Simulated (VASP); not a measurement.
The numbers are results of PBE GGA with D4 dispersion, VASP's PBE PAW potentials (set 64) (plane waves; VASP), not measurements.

VASP ran on this input.

POSCAR:
```
CoSi2
1
    0.0000000000     2.6523805108     2.6523805108
    2.6523805108     0.0000000000     2.6523805108
    2.6523805108     2.6523805108     0.0000000000
Co Si
1 2
Direct
  0.0000000000   0.0000000000   0.0000000000
  0.2500000000   0.2500000000   0.2500000000
  0.7500000000   0.7500000000   0.7500000000
```

**KPOINTS**
```
k-points along high-symmetry lines
15
Line-mode
Reciprocal
  0.000000   0.000000   0.000000 ! GAMMA
  0.500000   0.000000   0.500000 ! X

  0.500000   0.000000   0.500000 ! X
  0.625000   0.250000   0.625000 ! U

  0.375000   0.375000   0.750000 ! K
  0.000000   0.000000   0.000000 ! GAMMA

  0.000000   0.000000   0.000000 ! GAMMA
  0.500000   0.500000   0.500000 ! L

  0.500000   0.500000   0.500000 ! L
  0.500000   0.250000   0.750000 ! W

  0.500000   0.250000   0.750000 ! W
  0.500000   0.000000   0.500000 ! X
```

### INCAR
```
SYSTEM = CoSi2
PREC = Accurate; ENCUT = 520; LREAL = .False.
LASPH = .True.; ICHARG = 11
EDIFF = 1E-7; NELM = 100; ALGO = Normal
LMAXMIX = 4
ISMEAR = 0; SIGMA = 0.05
GGA = PE; IVDW = 13
LWAVE = .False.; LCHARG = .False.; LORBIT = 11
```

POTCAR, in this order: Co Si (PBE.64 set). Program: vasp_std. Read from the step before: CHGCAR.

What VASP printed:

**OSZICAR**
```
       N       E                     dE             d eps       ncg     rms          rms(c)
DAV:   1     0.699375237605E+02    0.69938E+02   -0.72198E+03  2168   0.137E+03
DAV:   2    -0.149872732054E+02   -0.84925E+02   -0.80002E+02  2192   0.257E+02
DAV:   3    -0.187611146333E+02   -0.37738E+01   -0.36464E+01  2848   0.621E+01
DAV:   4    -0.188518439049E+02   -0.90729E-01   -0.88510E-01  2676   0.825E+00
DAV:   5    -0.188545461211E+02   -0.27022E-02   -0.26986E-02  2888   0.150E+00
DAV:   6    -0.188546649666E+02   -0.11885E-03   -0.11884E-03  3144   0.268E-01
DAV:   7    -0.188546668802E+02   -0.19136E-05   -0.19137E-05  2960   0.283E-02
DAV:   8    -0.188546669366E+02   -0.56463E-07   -0.56702E-07  2176   0.387E-03
   1 F= -.20271283E+02 E0= -.20269868E+02  d E =-.283028E-02
```

File OUTCAR:
```
 val. band max:       11.5517335541   @ k =   0.0357   0.0357   0.0357

 cond. band min:      11.5603831801   @ k =   0.0357   0.0000   0.0357



 k-point     1 :       0.0000    0.0000    0.0000
  band No.  band energies     occupation
      1      -2.8636      2.00000
      2       6.2769      2.00000
      3       6.2769      2.00000
      4       6.2769      2.00000
      5       8.4803      2.00000
      6       8.4803      2.00000
      7      11.5324      1.50700
      8      13.9432      0.00000
      9      13.9432      0.00000
     10      13.9712      0.00000
     11      14.0092      0.00000
     12      14.0092      0.00000

 k-point     2 :       0.0357    0.0000    0.0357
  band No.  band energies     occupation
      1      -2.8371      2.00000
      2       6.2304      2.00000
      3       6.2781      2.00000
      4       6.2781      2.00000
      5       8.4559      2.00000
      6       8.4874      2.00000
      7      11.5604      0.91478
      8      13.3174      0.00000
      9      13.3174      0.00000
     10      13.8545      0.00000
     11      14.0695      0.00000
     12      14.6736      0.00000

 k-point     3 :       0.0714    0.0000    0.0714
  band No.  band energies     occupation
      1      -2.7579      2.00000
      2       6.0990      2.00000
      3       6.2820      2.00000
      4       6.2820      2.00000
      5       8.3814      2.00000
      6       8.5084      2.00000
      7      11.6342      0.02811
      8      12.6976      0.00000
      9      12.6976      0.00000
     10      13.5735      0.00000
     11      14.2526      0.00000
     12      15.3723      0.00000

 k-point     4 :       0.1071    0.0000    0.1071
  band No.  band energies     occupation
      1      -2.6262      2.00000
      2       5.9022      2.00000
      3       6.2896      2.00000
      4       6.2896      2.00000
      5       8.2536      2.00000
      6       8.5424      2.00000
      7      11.7306      0.00000
...
```

The density is held fixed in this step, so its total energy and stress have no physical meaning. The occupations come from a Fermi level found on the path's k-points alone, not on a full mesh, so they are not reliable near that level. The printed band maximum and minimum only split the levels at that Fermi level and are no gap.

The compound is CoSi2 in the fluorite structure. It was relaxed first. The run is not spin-polarised, so no magnetic state was tried. The electron count is odd and the run is not spin-polarised, which forces a metal.
